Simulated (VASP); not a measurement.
```
Na2S
1.0
    0.00000     3.30524     3.26031
    3.25909     0.00000     3.26031
    3.25909     3.30524     0.00000
Na S
2 1
Direct
  0.25000   0.25000   0.25000
  0.75000   0.75000   0.75000
  0.98866   0.01134   0.01134
```

The base run (VASP): PBE GGA, plane waves, VASP's PBE PAW potentials (set 64). Numerical set-up: 400 eV cut-off, 5×5×5 Γ-centred mesh, Gaussian smearing of 0.050 eV, potentials Na_pv S.

One setting is varied; ΔE counts from the base run. The base run took about 10 core-seconds. Costs are core time on shared hosts, one run each; read them as rough ratios.

Pressures at a finite cut-off, here 400 eV, hold a Pulay part, which wasn't tested here.

| setting | cost over the base run | electronic steps | ΔE (meV/atom) | pressure (GPa) |
|---|---|---|---|---|
| KPOINTS 3×3×3 Monkhorst-Pack mesh | about 1/2 | 13 | 9.4 | 0.18 |
| base run | reference | 13 | 0.0 | 0.11 |
| KPOINTS 4×4×4 Monkhorst-Pack mesh | within a factor of 2 | 14 | -0.2 | 0.13 |
| KPOINTS 7×7×7 Monkhorst-Pack mesh | about 2 times | 14 | -0.2 | 0.12 |
| KPOINTS 6×6×6 Monkhorst-Pack mesh | about 4 times | 14 | -0.2 | 0.12 |

Left out are runs that failed, have no time on record or changed the cell.

The compound is Na2S in the antifluorite structure. The cell was not relaxed at this level, it is distorted from the ideal structure.
